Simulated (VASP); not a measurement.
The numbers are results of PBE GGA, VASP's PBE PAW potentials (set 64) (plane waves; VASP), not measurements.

VASP input:

### KPOINTS
```
K-points
0
G
  12 12 12
0 0 0
```

INCAR:
```
! general
SYSTEM = CaO
PREC   = Accurate
ENCUT  = 400
LREAL  = .FALSE.
LASPH  = .TRUE.

! electronic loop
EDIFF  = 1E-6
NELM   = 100
ALGO   = Normal

! smearing
ISMEAR = -1
SIGMA  = 0.02

! functional
GGA    = PE

! ions
ISIF   = 2

! output
LWAVE  = .FALSE.
LCHARG = .FALSE.
```

**POSCAR**
```
CaO
1
    0.0000000000     2.3542820000     2.3542820000
    2.3542820000     0.0000000000     2.3542820000
    2.3542820000     2.3542820000     0.0000000000
Ca O
1 1
Direct
  0.0027100000   0.0025660000  -0.0026940000
  0.4972900000   0.4974340000   0.5026940000
```

POTCAR, in this order: Ca_sv O (PBE.64 set). Program: vasp_std.

What VASP printed:

File OSZICAR:
```
       N       E                     dE             d eps       ncg     rms          rms(c)
DAV:   1     0.114402050664E+03    0.11440E+03   -0.75551E+03 20896   0.113E+03
DAV:   2    -0.911560479508E+01   -0.12352E+03   -0.11687E+03 24840   0.311E+02
DAV:   3    -0.142876742944E+02   -0.51721E+01   -0.51360E+01 26552   0.667E+01
DAV:   4    -0.144461933422E+02   -0.15852E+00   -0.15840E+00 29524   0.106E+01
DAV:   5    -0.144486059099E+02   -0.24126E-02   -0.24124E-02 26380   0.125E+00    0.846E+00
DAV:   6    -0.127885998846E+02    0.16600E+01   -0.80522E+00 24324   0.270E+01    0.345E+00
DAV:   7    -0.127603322438E+02    0.28268E-01   -0.62790E-01 29592   0.777E+00    0.173E+00
DAV:   8    -0.127589007602E+02    0.14315E-02   -0.74433E-02 23168   0.313E+00    0.409E-01
DAV:   9    -0.127570052656E+02    0.18955E-02   -0.22791E-02 26312   0.130E+00    0.130E-01
DAV:  10    -0.127573826994E+02   -0.37743E-03   -0.19519E-03 22308   0.451E-01    0.249E-02
DAV:  11    -0.127574445037E+02   -0.61804E-04   -0.30409E-04 29716   0.149E-01    0.282E-02
DAV:  12    -0.127574312099E+02    0.13294E-04   -0.52952E-05 24800   0.824E-02    0.392E-03
DAV:  13    -0.127574311381E+02    0.71832E-07   -0.38378E-06 26852   0.193E-02
   1 F= -.12757431E+02 E0= -.12757431E+02  d E =-.172371E-10
```

### OUTCAR
```
------------------------ aborting loop because EDIFF is reached ----------------------------------------
  FORCE on cell =-STRESS in cart. coord.  units (eV):
  Direction    XX          YY          ZZ          XY          YZ          ZX
  --------------------------------------------------------------------------------------
  Total        1.1025599      1.1025470      1.1229518      0.0000078     -0.0000049      0.0001182
  in kB       67.6873199     67.6865328     68.9392022      0.0004809     -0.0003034      0.0072574
  external PRESSURE =      68.1043516 kB  Pullay stress =       0.0000000 kB
  volume of cell :       26.10
      direct lattice vectors                 reciprocal lattice vectors
     0.000000000  2.354282000  2.354282000    -0.212378976  0.212378976  0.212378976
     2.354282000  0.000000000  2.354282000     0.212378976 -0.212378976  0.212378976
     2.354282000  2.354282000  0.000000000     0.212378976  0.212378976 -0.212378976
  FREE ENERGIE OF THE ION-ELECTRON SYSTEM (eV)
  ---------------------------------------------------
  free  energy   TOTEN  =       -12.7574311381 eV

  energy  without entropy=      -12.7574311381  energy(sigma->0) =      -12.75743114
```
(Selected blocks of OUTCAR.)

OUTCAR:
```
 val. band max:        2.7089704225   @ k =   0.0000   0.0000   0.0000

 cond. band min:       6.3227770910   @ k =   0.5000   0.5000   0.0000


 Fermi energy:         3.0752208343

 k-point     1 :       0.0000    0.0000    0.0000
  band No.  band energies     occupation
      1     -34.6799      2.00000
      2     -15.3931      2.00000
      3     -15.3921      2.00000
      4     -15.3921      2.00000
      5     -12.9463      2.00000
      6       2.7088      2.00000
      7       2.7088      2.00000
      8       2.7090      2.00000
      9       7.9457      0.00000
     10       9.0868      0.00000
     11       9.0898      0.00000
     12       9.0898      0.00000

 k-point     2 :       0.0833    0.0000    0.0000
  band No.  band energies     occupation
      1     -34.6710      2.00000
      2     -15.5337      2.00000
      3     -15.3966      2.00000
      4     -15.3963      2.00000
      5     -12.8056      2.00000
      6       2.4296      2.00000
      7       2.5887      2.00000
      8       2.5906      2.00000
      9       8.2742      0.00000
     10       9.0622      0.00000
     11       9.2176      0.00000
     12       9.2181      0.00000

 k-point     3 :       0.0000    0.0833    0.0000
  band No.  band energies     occupation
      1     -34.6710      2.00000
      2     -15.5337      2.00000
      3     -15.3966      2.00000
      4     -15.3963      2.00000
      5     -12.8056      2.00000
      6       2.4295      2.00000
      7       2.5887      2.00000
      8       2.5907      2.00000
      9       8.2742      0.00000
     10       9.0619      0.00000
     11       9.2177      0.00000
     12       9.2181      0.00000

 k-point     4 :       0.0000    0.0000    0.0833
  band No.  band energies     occupation
      1     -34.6710      2.00000
      2     -15.5337      2.00000
      3     -15.3966      2.00000
      4     -15.3963      2.00000
      5     -12.8056      2.00000
      6       2.4296      2.00000
...
```

At this cut-off the stress carries a Pulay error, which pulls relaxed volumes low.

The structure is rock-salt CaO from a computed database, with both atoms moved at random off their ideal sites, so it is not an equilibrium structure; how the phase stands against others isn't given here. The cell was not relaxed at this level and is compressed, as the positive pressure shows.
